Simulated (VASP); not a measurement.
**NiN (relaxed from the zinc blende structure, space group F-43m): computed properties**

Computed with PBE GGA, VASP's PBE PAW potentials (set 64) (plane waves; VASP).

```yaml
space_group: F-43m (216)
cell: a = b = c = 4.3211 Å, α = β = γ = 90.00°
volume_per_atom: 10.09 Å³/atom
band gap (over mesh and band path): none (metal, semimetal or under 0.01 eV)
density: 5.99 g/cm³
```

```
CELL_PARAMETERS angstrom
      0.00000     2.16055     2.16055
      2.16055     0.00000     2.16055
      2.16055     2.16055     0.00000
ATOMIC_POSITIONS crystal
  Ni 0.00000 0.00000 0.00000
  N  0.25000 0.25000 0.25000
```

The structure was generated: NiN was put into the zinc blende type (F-43m), which need not be its known phase. It was relaxed first, which changed the volume by -12 %. Symmetry was kept, so distortions that lower it aren't found.
